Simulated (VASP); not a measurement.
# GeH2C in VASP: a series of runs

One slab, GeH2C, is run at these levels: PBE+D3(BJ); tasks: single point.

Everything below comes from runs of VASP 6.6.1. Logs are shortened: lines on timing, memory, paths and dates and some standing lists are left out, and cuts for length are marked.

**1. The cell of the first run**

The cell holds a slab with vacuum, 8 atoms: a = 3.253 Å, b = 3.253 Å, c = 24.024 Å, α = 90.00°, β = 90.00°, γ = 120.00°.

The cell was built by a generator and needn't be a form met in nature.

**2. Single point, PBE+D3(BJ) (upper layer slid by (2/6, 4/6) of the cell)**

INCAR reads:

```
SYSTEM = GeH2C
ALGO = Normal ; DIPOL = 0.5 0.5 0.385
EDIFF = 1E-6 ; ENCUT = 520
GGA = PE ; IDIPOL = 3
ISIF = 2 ; ISMEAR = 0
IVDW = 12 ; LASPH = .TRUE.
LCHARG = .FALSE. ; LDIPOL = .TRUE.
LREAL = .FALSE. ; LWAVE = .FALSE.
NBANDS = 30 ; NELM = 60
PREC = Accurate ; SIGMA = 0.05
```

KPOINTS reads:

```
k-points
0
G
  9 9 1
  0 0 0
```

POSCAR reads:

```
GeH2C
1.0
    3.2525142890      0.0000000000      0.0000000000
   -1.6262571445      2.8167600005      0.0000000000
    0.0000000000      0.0000000000     24.0243773184
C Ge H
2 2 4
Direct
    0.3333333333      0.6666666667      0.2772449295
    0.3333333333      1.6666666667      0.5274986023
    0.6666666667      0.3333333333      0.2516889413
    0.6666666667      1.3333333333      0.5019426140
    0.3333333333      0.6666666667      0.3230963515
    0.6666666667      0.3333333333      0.1873097454
    0.3333333333      1.6666666667      0.5733500243
    0.6666666667      1.3333333333      0.4375634182
```

Potentials or basis: VASP PAW PBE potentials, release 64 (C, Ge_d, H).

Started as:

```bash
$ cat potpaw_PBE.64/C/POTCAR potpaw_PBE.64/Ge_d/POTCAR potpaw_PBE.64/H/POTCAR > POTCAR
$ mpirun -np 1 vasp_std > vasp.out
```

OUTCAR:

```text
SYSTEM = GeH2C
   EDIFF = 1E-6
   ENCUT = 520
   GGA = PE
   ISIF = 2
   ISMEAR = 0
   IVDW = 12
   LASPH = .TRUE.
   LREAL = .FALSE.
   NELM = 60
   PREC = Accurate
 IVDW          = 12

 ion  position               nearest neighbor table
   1  0.333  0.667  0.277-   5 1.10   3 1.98   3 1.98   3 1.98
   2  0.333  0.667  0.527-   7 1.10   4 1.98   4 1.98   4 1.98
   3  0.667  0.333  0.252-   6 1.55   1 1.98   1 1.98   1 1.98
   4  0.667  0.333  0.502-   8 1.55   2 1.98   2 1.98   2 1.98
   5  0.333  0.667  0.323-   1 1.10
   6  0.667  0.333  0.187-   3 1.55
   7  0.333  0.667  0.573-   2 1.10
   8  0.667  0.333  0.438-   4 1.55

  LATTYP: Found a hexagonal cell.
 ALAT       =     3.2525142890
 C/A-ratio  =     7.3864017753

  Lattice vectors:

 A1 = (   3.2525142890,   0.0000000000,   0.0000000000)
 A2 = (  -1.6262571445,   2.8167600005,   0.0000000000)
 A3 = (   0.0000000000,   0.0000000000,  24.0243773184)

Analysis of symmetry for initial positions (statically):
=====================================================================
 Subroutine PRICEL returns:
 Original cell was already a primitive cell.

 Routine SETGRP: Setting up the symmetry group for a
 hexagonal supercell.

 Subroutine GETGRP returns: Found  6 space group operations
 (whereof  6 operations were pure point group operations)
 out of a pool of 24 trial point group operations.

The static configuration has the point symmetry C_3v.

Analysis of symmetry for dynamics (positions and initial velocities):
=====================================================================
 Subroutine PRICEL returns:
 Original cell was already a primitive cell.

 Routine SETGRP: Setting up the symmetry group for a
 hexagonal supercell.

 Subroutine GETGRP returns: Found  6 space group operations
 (whereof  6 operations were pure point group operations)
 out of a pool of 24 trial point group operations.

The dynamic configuration has the point symmetry C_3v.

 Subroutine INISYM returns: Found  6 space group operations
 (whereof  6 operations are pure point group operations),
 and found     1 'primitive' translations

----------------------------------------------------------------------------------------

                                     Primitive cell

  volume of cell :     220.1006

  direct lattice vectors                    reciprocal lattice vectors
     3.252514289  0.000000000  0.000000000     0.307454453  0.177508911  0.000000000
    -1.626257145  2.816760000  0.000000000     0.000000000  0.355017822  0.000000000
     0.000000000  0.000000000 24.024377318     0.000000000  0.000000000  0.041624388

  length of vectors
     3.252514289  3.252514289 24.024377318     0.355017822  0.355017822  0.041624388

  position of ions in fractional coordinates (direct lattice)
     0.333333333  0.666666667  0.277244930
     0.333333333  0.666666667  0.527498602
     0.666666667  0.333333333  0.251688941
     0.666666667  0.333333333  0.501942614
     0.333333333  0.666666667  0.323096351
     0.666666667  0.333333333  0.187309745
     0.333333333  0.666666667  0.573350024
     0.666666667  0.333333333  0.437563418

  ion indices of the primitive-cell ions
   primitive index   ion index
                 1           1
                 2           2
                 3           3
                 4           4
                 5           5
                 6           6
                 7           7
                 8           8

----------------------------------------------------------------------------------------

 KPOINTS: k-points

Automatic generation of k-mesh.
 Grid dimensions read from file:
 generate k-points for:    9    9    1

 Generating k-lattice:

  Cartesian coordinates                     Fractional coordinates (reciprocal lattice)
     0.034161606  0.019723212  0.000000000     0.111111111 -0.000000000  0.000000000
     0.000000000  0.039446425  0.000000000     0.000000000  0.111111111  0.000000000
     0.000000000  0.000000000  0.041624388     0.000000000  0.000000000  1.000000000

  Length of vectors
     0.039446425  0.039446425  0.041624388

  Shift w.r.t. Gamma in fractional coordinates (k-lattice)
     0.000000000  0.000000000  0.000000000

 Subroutine IBZKPT returns following result:
 ===========================================

 Found     12 irreducible k-points:

 Following reciprocal coordinates:
            Coordinates               Weight
  0.000000  0.000000  0.000000      1.000000
  0.111111  0.000000  0.000000      6.000000
  0.222222 -0.000000  0.000000      6.000000
  0.333333  0.000000  0.000000      6.000000
  0.444444 -0.000000  0.000000      6.000000
  0.111111  0.111111  0.000000      6.000000
  0.222222  0.111111  0.000000     12.000000
  0.333333  0.111111  0.000000     12.000000
  0.444444  0.111111  0.000000      6.000000
  0.222222  0.222222  0.000000      6.000000
  0.333333  0.222222  0.000000     12.000000
  0.333333  0.333333  0.000000      2.000000
   k-points           NKPTS =     12   k-points in BZ     NKDIM =     12   number of bands    NBANDS=     30
   number of dos      NEDOS =    301   number of ions     NIONS =      8
   total plane-waves  NPLWV = 103680
   dimension x,y,z NGX =    24 NGY =   24 NGZ =  180
   dimension x,y,z NGXF=    48 NGYF=   48 NGZF=  360
   ions per type =               2   2   4
   NGX,Y,Z   is equivalent  to a cutoff of  12.27, 12.27, 12.46 a.u.
   NGXF,Y,Z  is equivalent  to a cutoff of  24.53, 24.53, 24.91 a.u.
 SYSTEM =  GeH2C
   PREC   = accura    normal or accurate (medium, high low for compatibility)
   ISTART =      0    job   : 0-new  1-cont  2-samecut
   ICHARG =      2    charge: 1-file 2-atom 10-const
   ISPIN  =      1    spin polarized calculation?
   LNONCOLLINEAR =      F non collinear calculations
   LSORBIT =      F    spin-orbit coupling
   LASPH  =      T    aspherical Exc in radial PAW
   ENCUT  =  520.0 eV  38.22 Ry    6.18 a.u.   6.05  6.05 44.67*2*pi/ulx,y,z
   NELM   =     60;   NELMIN=  2; NELMDL= -5     # of ELM steps
   EDIFF  = 0.1E-05   stopping-criterion for ELM
   LREAL  =      F    real-space projection
   EDIFFG = 0.1E-04   stopping-criterion for IOM
   NSW    =      0    number of steps for IOM
   IBRION =     -1    ionic relax: 0-MD 1-quasi-New 2-CG
   NFREE  =      0    steps in history (QN), initial steepest desc. (CG)
   ISIF   =      2    stress and relaxation
   ISYM   =      2    0-nonsym 1-usesym 2-fastsym
   POTIM  = 0.5000    time-step for ionic-motion
   TEBEG  =    0.0;   TEEND  =   0.0 temperature during run
   PSTRESS=    0.0 pullay stress
   NELECT =      40.0000    total number of electrons
   NUPDOWN=      -1.0000    fix difference up-down
   EMIN   =  10.00;   EMAX   =-10.00  energy-range for DOS
   EFERMI =   0.00;   METHOD = LEGACY
   ISMEAR =     0;   SIGMA  =   0.05  broadening in eV -4-tet -1-fermi 0-gaus
   EFERMI_NEDOS =   21; number of points for ismear=-14 and -15
   IALGO  =     38    algorithm
   IMIX   =      4    mixing-type and parameters
     AMIX     =   0.40;   BMIX     =  1.00
     AMIX_MAG =   1.60;   BMIX_MAG =  1.00
  volume/ion in A,a.u.               =      27.51       185.66
  Fermi-wavevector in a.u.,A,eV,Ry     =   0.927302  1.752346 11.699495  0.859889
  Thomas-Fermi vector in A             =   2.053357
   LORBIT       =      0    0 simple, 1 ext, 2 COOP (PROOUT), +10 PAW based schemes
   GGA     = PE    functional components
   LHFCALC =     F    Hartree Fock is set to
   AEXX    =    0.0000 exact exchange contribution
   IVDW    =    12    specifies the selected vdW correction
   LEPSILON=     F    determine dielectric tensor
   LRPA    =     F    only Hartree local field effects (RPA)
 non-spin polarized calculation
 Gauss-broadening in eV      SIGMA  =   0.05
  energy-cutoff  :      520.00
  volume of cell :      220.10
 maximum number of plane-waves:      6012
   NGX = 13   NGY = 13   NGZ = 89

 dipolmoment           0.000000      0.000000      0.006838 electrons x Angstroem

 number of electron      39.9999990 magnetization

 dipolmoment           0.000000      0.000000     -0.138705 electrons x Angstroem

 Free energy of the ion-electron system (eV)
  ---------------------------------------------------
  ext. energy  EPLUGINS =         0.00000000
  ---------------------------------------------------
  free energy    TOTEN  =       -39.98429018 eV

  energy without entropy =      -39.98429018  energy(sigma->0) =      -39.98429018

 E-fermi :  -1.2299     XC(G=0):  -4.1571

 val. band max:       -1.5054803990   @ k =   0.0000   0.0000   0.0000
 cond. band min:       0.4742344252   @ k =   0.0000   0.0000   0.0000
 fundamental gap:      1.9797148241
 Fermi energy:        -1.2299218068

 k-point     1 :       0.0000    0.0000    0.0000
  band No.  band energies     occupation
      1     -26.2697      2.00000
      2     -26.2450      2.00000
      3     -26.2450      2.00000
      4     -26.1656      2.00000
      5     -26.1656      2.00000
      6     -24.9035      2.00000
[... 22 lines left out ...]
     29       4.6335      0.00000
     30       5.2806      0.00000

 k-point     2 :       0.1111    0.0000    0.0000
  band No.  band energies     occupation
      1     -26.2673      2.00000
      2     -26.2450      2.00000
      3     -26.2389      2.00000
      4     -26.1684      2.00000
      5     -26.1655      2.00000
      6     -24.9011      2.00000
[... 22 lines left out ...]
     29       5.1075      0.00000
     30       5.3430      0.00000

 k-point     3 :       0.2222   -0.0000    0.0000
  band No.  band energies     occupation
      1     -26.2680      2.00000
      2     -26.2388      2.00000
      3     -26.2242      2.00000
      4     -26.1752      2.00000
      5     -26.1644      2.00000
      6     -24.9018      2.00000
[... 286 lines left out ...]
     29       6.2903      0.00000
     30       6.5298      0.00000

 k-point    12 :       0.3333    0.3333    0.0000
  band No.  band energies     occupation
      1     -26.2540      2.00000
      2     -26.2233      2.00000
      3     -26.2125      2.00000
      4     -26.1747      2.00000
      5     -26.1720      2.00000
      6     -24.8878      2.00000
[... 22 lines left out ...]
     29       6.3175      0.00000
     30       6.9668      0.00000

------------------------ aborting loop because EDIFF is reached ----------------------------------------

 vacuum level on the upper side and lower side of the slab       (xc-potential included)        -1.348         1.253

 Edisp (eV)   -0.69385

 E8    (eV) :    -0.2512

  FORCE on cell =-STRESS in cart. coord.  units (eV):
  Direction    XX          YY          ZZ          XY          YZ          ZX
  --------------------------------------------------------------------------------------
  -------------------------------------------------------------------------------------
  Total      -0.18883    -0.18883    -0.34399     0.00000    -0.00000    -0.00000
  in kB      -1.37456    -1.37456    -2.50403     0.00000    -0.00000    -0.00000
  external pressure =       -1.75 kB  Pullay stress =        0.00 kB

 VOLUME and BASIS-vectors are now :
 -----------------------------------------------------------------------------
  energy-cutoff  :      520.00
  volume of cell :      220.10
      direct lattice vectors                 reciprocal lattice vectors
     3.252514289  0.000000000  0.000000000     0.307454453  0.177508911  0.000000000
    -1.626257145  2.816760000  0.000000000     0.000000000  0.355017822  0.000000000
     0.000000000  0.000000000 24.024377318     0.000000000  0.000000000  0.041624388

 POSITION                                       TOTAL-FORCE (eV/Angst)
 -----------------------------------------------------------------------------------
     -0.00000      1.87784      6.66064         0.000000     -0.000000     -0.026159
     -0.00000      1.87784     12.67283         0.000000     -0.000000     -0.037028
      1.62626      0.93892      6.04667        -0.000000      0.000000     -0.000345
      1.62626      0.93892     12.05886        -0.000000      0.000000     -0.047334
     -0.00000      1.87784      7.76219         0.000000     -0.000000      0.041690
      1.62626      0.93892      4.50000         0.000000     -0.000000      0.031380
     -0.00000      1.87784     13.77438         0.000000     -0.000000      0.025033
      1.62626      0.93892     10.51219        -0.000000     -0.000000      0.012762
 -----------------------------------------------------------------------------------
    total drift:                               -0.000001      0.000000     -0.003310

  FREE ENERGIE OF THE ION-ELECTRON SYSTEM (eV)
  ---------------------------------------------------
  free  energy   TOTEN  =       -40.6781421162 eV

  energy  without entropy=      -40.6781421162  energy(sigma->0) =      -40.67814212

 vacuum level on the upper side and lower side of the slab         1.341         4.080
```

It took 54 s on 1 thread of Intel Xeon 6975P-C (Granite Rapids), shared host; peak memory 0.35 GiB.

What came out:

```
Free energy                : -40.6781 eV
Largest force              : 0.047 eV/Å
Band gap on the k mesh     : 1.98 eV, direct
Dispersion energy per atom : -0.087 eV
```

Forces on the atoms (eV/Å):
```
C    0.000  0.000 -0.026
C    0.000  0.000 -0.037
Ge   0.000  0.000  0.000
Ge   0.000  0.000 -0.047
H    0.000  0.000  0.042
H    0.000  0.000  0.031
H    0.000  0.000  0.025
H    0.000  0.000  0.013
```

**3. Single point, PBE+D3(BJ) (upper layer slid by (1/6, 2/6) of the cell)**

INCAR reads:

```
SYSTEM = GeH2C
ALGO = Normal
DIPOL = 0.5 0.5 0.385
EDIFF = 1E-6
ENCUT = 520
GGA = PE
IDIPOL = 3
ISIF = 2
ISMEAR = 0
IVDW = 12
LASPH = .True.
LCHARG = .True.
LDIPOL = .True.
LELF = .True.
LREAL = .False.
LVACPOTAV = .True.
LVHAR = .True.
LWAVE = .False.
NBANDS = 30
NELM = 100
PREC = Accurate
SIGMA = 0.05
```

KPOINTS reads:

```
k-points
0
Gamma
  9 9 1
  0 0 0
```

POSCAR reads:

```
GeH2C
1.0
    3.2525142890      0.0000000000      0.0000000000
   -1.6262571445      2.8167600005      0.0000000000
    0.0000000000      0.0000000000     24.0243773184
C Ge H
2 2 4
Direct
    0.3333333333      0.6666666667      0.2772449295
    0.1666666667      1.3333333333      0.5274986023
    0.6666666667      0.3333333333      0.2516889413
    0.5000000000      1.0000000000      0.5019426140
    0.3333333333      0.6666666667      0.3230963515
    0.6666666667      0.3333333333      0.1873097454
    0.1666666667      1.3333333333      0.5733500243
    0.5000000000      1.0000000000      0.4375634182
```

Potentials or basis: VASP PAW PBE potentials, release 64 (C, Ge_d, H).

Started as:

```bash
$ cat potpaw_PBE.64/C/POTCAR potpaw_PBE.64/Ge_d/POTCAR potpaw_PBE.64/H/POTCAR > POTCAR
$ mpirun -np 1 vasp_std > vasp.out
```

OUTCAR:

```text
SYSTEM = GeH2C
   EDIFF = 1E-6
   ENCUT = 520
   GGA = PE
   ISIF = 2
   ISMEAR = 0
   IVDW = 12
   LASPH = .True.
   LREAL = .False.
   NELM = 100
   PREC = Accurate
 IVDW          = 12

 ion  position               nearest neighbor table
   1  0.333  0.667  0.277-   5 1.10   3 1.98   3 1.98   3 1.98
   2  0.167  0.333  0.527-   7 1.10   4 1.98   4 1.98   4 1.98
   3  0.667  0.333  0.252-   6 1.55   1 1.98   1 1.98   1 1.98
   4  0.500  0.000  0.502-   8 1.55   2 1.98   2 1.98   2 1.98
   5  0.333  0.667  0.323-   1 1.10
[... 1015 lines left out ...]
  Total      -0.18672    -0.18877    -0.33734     0.00000    -0.00044     0.00000
  in kB      -1.35919    -1.37408    -2.45563     0.00000    -0.00317     0.00000
  external pressure =       -1.73 kB  Pullay stress =        0.00 kB

 VOLUME and BASIS-vectors are now :
 -----------------------------------------------------------------------------
  energy-cutoff  :      520.00
  volume of cell :      220.10
      direct lattice vectors                 reciprocal lattice vectors
     3.252514289  0.000000000  0.000000000     0.307454453  0.177508911  0.000000000
    -1.626257145  2.816760000  0.000000000     0.000000000  0.355017822  0.000000000
     0.000000000  0.000000000 24.024377318     0.000000000  0.000000000  0.041624388

 POSITION                                       TOTAL-FORCE (eV/Angst)
 -----------------------------------------------------------------------------------
     -0.00000      1.87784      6.66064         0.000000     -0.000394     -0.027438
      0.00000      0.93892     12.67283        -0.000000      0.000070     -0.037179
      1.62626      0.93892      6.04667         0.000000     -0.000103     -0.000264
      1.62626      0.00000     12.05886         0.000000     -0.000036     -0.046674
     -0.00000      1.87784      7.76219        -0.000000      0.000809      0.041338
      1.62626      0.93892      4.50000         0.000000     -0.000015      0.031334
      0.00000      0.93892     13.77438         0.000000     -0.000023      0.025041
      1.62626      0.00000     10.51219         0.000000     -0.000308      0.013842
 -----------------------------------------------------------------------------------
    total drift:                               -0.000001     -0.000028     -0.002979

  FREE ENERGIE OF THE ION-ELECTRON SYSTEM (eV)
  ---------------------------------------------------
  free  energy   TOTEN  =       -40.6782303254 eV

  energy  without entropy=      -40.6782303254  energy(sigma->0) =      -40.67823033

 vacuum level on the upper side and lower side of the slab         1.347         4.089
```

stdout:

```text
POSCAR found type information on POSCAR C GeH
 POSCAR found :  3 types and       8 ions
 scaLAPACK will be used
 LDA part: xc-table for (Slater+PW92), standard interpolation
 POSCAR, INCAR and KPOINTS ok, starting setup
 FFT: planning ... GRIDC
 FFT: planning ... GRID_SOFT
 FFT: planning ... GRID
 WAVECAR not read
 entering main loop
 -----------------------------------------------------------------------------
|                                                                             |
|           W    W    AA    RRRRR   N    N  II  N    N   GGGG   !!!           |
|           W    W   A  A   R    R  NN   N  II  NN   N  G    G  !!!           |
|           W    W  A    A  R    R  N N  N  II  N N  N  G       !!!           |
|           W WW W  AAAAAA  RRRRR   N  N N  II  N  N N  G  GGG   !            |
|           WW  WW  A    A  R   R   N   NN  II  N   NN  G    G                |
|           W    W  A    A  R    R  N    N  II  N    N   GGGG   !!!           |
|                                                                             |
|     Did not find any points to average over, which means that no vacuum     |
|     field-free region was found. Please increase the size of  your cell     |
|     in the dimension of the dipole correction to obtain accurate            |
|     workfunction values.                                                    |
|                                                                             |
 -----------------------------------------------------------------------------
```

Wall time 1.7 min (1 thread of Intel Xeon 6975P-C (Granite Rapids), shared host); peak memory 0.4 GiB.

Results:

- Free energy: -40.6782 eV
- Largest force: 0.047 eV/Å
- Band gap on the k mesh: 1.98 eV, direct
- Dispersion energy per atom: -0.087 eV
- Ionisation potential of the upper face: 2.85 eV

Forces in eV/Å, atoms in the order of the input:
```
C    0.000  0.000 -0.027
C    0.000  0.000 -0.037
Ge   0.000  0.000  0.000
Ge   0.000  0.000 -0.047
H    0.000  0.001  0.041
H    0.000  0.000  0.031
H    0.000  0.000  0.025
H    0.000  0.000  0.014
```
